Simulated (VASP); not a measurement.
Method: PBE GGA, VASP's PBE PAW potentials (set 64) (plane waves; VASP).

VASP ran on this input.

POSCAR:
```
SiC(110) slab
1
    4.3793276867     0.0000000000     0.0000000000
    0.0000000000     3.0966527403     0.0000000000
    0.0000000000     0.0000000000    30.5497560274
Si C
10 10
Direct
  0.9547751261   0.0000000000   0.7200977075
  0.5044575373   0.5000000000   0.6794141198
  0.0017505726   0.0000000000   0.6265705334
  0.5047180390   0.5000000000   0.5762539706
  0.0039385819   0.0000000000   0.5253774166
  0.5039385819   0.5000000000   0.4746225834
  0.0047180390   0.0000000000   0.4237460294
  0.5017505726   0.5000000000   0.3734294666
  0.0044575373   0.0000000000   0.3205858802
  0.4547751261   0.5000000000   0.2799022925
  0.2603148627   0.0000000000   0.6781853838
  0.7604380302   0.5000000000   0.7280412993
  0.2543111607   0.0000000000   0.5762108714
  0.7513097335   0.5000000000   0.6270607965
  0.2539863561   0.0000000000   0.4746652757
  0.7539863561   0.5000000000   0.5253347243
  0.2513097335   0.0000000000   0.3729392035
  0.7543111607   0.5000000000   0.4237891286
  0.2604380302   0.0000000000   0.2719587007
  0.7603148627   0.5000000000   0.3218146162
```

KPOINTS:
```
kpoints
0
gamma
5 7 1
```

### INCAR
```
ALGO = Normal
DIPOL = 0.5 0.5 0.5
EDIFF = 1E-6
ENCUT = 450
GGA = PE
IDIPOL = 3
ISMEAR = 0
LASPH = T
LCHARG = F
LDIPOL = T
LORBIT = 11
LREAL = Auto
LVHAR = T
LWAVE = F
NELM = 100
NELMIN = 4
PREC = Normal
SIGMA = 0.05
SYSTEM = SiC(110) slab
```

POTCAR, in this order: Si C (PBE.64 set). Program: vasp_std. Read from the step before: WAVECAR.

The run wrote:

OSZICAR:
```
       N       E                     dE             d eps       ncg     rms          rms(c)
DAV:   1    -0.145714070332E+03   -0.14571E+03   -0.13385E-05  1388   0.278E-02    0.411E-03
DAV:   2    -0.145714068102E+03    0.22296E-05   -0.50817E-06  1274   0.181E-02    0.158E-03
DAV:   3    -0.145714068003E+03    0.99750E-07   -0.23455E-06  1144   0.820E-03    0.144E-03
DAV:   4    -0.145714068068E+03   -0.65005E-07   -0.83812E-07   764   0.449E-03
   1 F= -.14571407E+03 E0= -.14571407E+03  d E =-.356578E-12
```

**OUTCAR**
```
------------------------ aborting loop because EDIFF is reached ----------------------------------------
  FORCE on cell =-STRESS in cart. coord.  units (eV):
  Direction    XX          YY          ZZ          XY          YZ          ZX
  --------------------------------------------------------------------------------------
  Total        1.4500792      0.9718951     -0.8722903      0.0000000      0.0000000      0.0000000
  in kB        5.6078269      3.7585667     -3.3733694      0.0000000      0.0000000      0.0000000
  external PRESSURE =       1.9976747 kB  Pullay stress =       0.0000000 kB
  volume of cell :      414.29
      direct lattice vectors                 reciprocal lattice vectors
     4.379327687  0.000000000  0.000000000     0.228345552  0.000000000  0.000000000
     0.000000000  3.096652740  0.000000000     0.000000000  0.322929332  0.000000000
     0.000000000  0.000000000 30.549756027     0.000000000  0.000000000  0.032733486
 POSITION                                       TOTAL-FORCE (eV/Angst)
 -----------------------------------------------------------------------------------
      4.18127      0.00000     21.99881         0.004585      0.000000     -0.010841
      2.20918      1.54833     20.75594         0.009023      0.000000     -0.001652
      0.00767      0.00000     19.14158        -0.002871      0.000000     -0.018486
      2.21033      1.54833     17.60442        -0.009080      0.000000      0.011195
      0.01725      0.00000     16.05015        -0.007536      0.000000      0.002552
      2.20691      1.54833     14.49960        -0.007536      0.000000     -0.002552
      0.02066      0.00000     12.94534        -0.009080      0.000000     -0.011195
      2.19733      1.54833     11.40818        -0.002871      0.000000      0.018486
      0.01952      0.00000      9.79382         0.009023      0.000000      0.001652
      1.99161      1.54833      8.55095         0.004585      0.000000      0.010841
      1.14000      0.00000     20.71840        -0.001047      0.000000     -0.023626
      3.33021      1.54833     22.24148         0.002617      0.000000      0.002935
      1.11371      0.00000     17.60310         0.004883      0.000000     -0.018824
      3.29023      1.54833     19.15655         0.013174      0.000000     -0.006564
      1.11229      0.00000     14.50091        -0.013748      0.000000      0.000095
      3.30195      1.54833     16.04885        -0.013748      0.000000     -0.000095
      1.10057      0.00000     11.39320         0.013174      0.000000      0.006564
      3.30338      1.54833     12.94665         0.004883      0.000000      0.018824
      1.14054      0.00000      8.30827         0.002617      0.000000     -0.002935
      3.32967      1.54833      9.83136        -0.001047      0.000000      0.023626
 -----------------------------------------------------------------------------------
    total drift:                                0.033501      0.000000      0.000005
  FREE ENERGIE OF THE ION-ELECTRON SYSTEM (eV)
  ---------------------------------------------------
  free  energy   TOTEN  =      -145.7140680676 eV

  energy  without entropy=     -145.7140680676  energy(sigma->0) =     -145.71406807

 total charge

# of ion       s       p       d       tot
------------------------------------------
    1        0.752   0.938   0.000   1.690
    2        0.701   0.950   0.000   1.652
    3        0.707   0.949   0.000   1.656
    4        0.707   0.961   0.000   1.667
    5        0.706   0.959   0.000   1.665
    6        0.706   0.959   0.000   1.665
    7        0.707   0.961   0.000   1.667
    8        0.707   0.949   0.000   1.656
    9        0.701   0.950   0.000   1.652
   10        0.752   0.938   0.000   1.690
   11        0.847   1.689   0.000   2.536
   12        0.861   1.645   0.000   2.506
   13        0.838   1.691   0.000   2.529
   14        0.839   1.684   0.000   2.523
   15        0.838   1.694   0.000   2.531
   16        0.838   1.694   0.000   2.531
   17        0.839   1.684   0.000   2.523
   18        0.838   1.691   0.000   2.529
   19        0.861   1.645   0.000   2.506
   20        0.847   1.689   0.000   2.536
--------------------------------------------------
tot         15.593  26.319   0.000  41.912
```
(Selected blocks of OUTCAR.)

At this cut-off the stress carries a Pulay error, which pulls relaxed volumes low.

The cell is a thin slab with vacuum, built from SiC (zinc blende): (110) face.
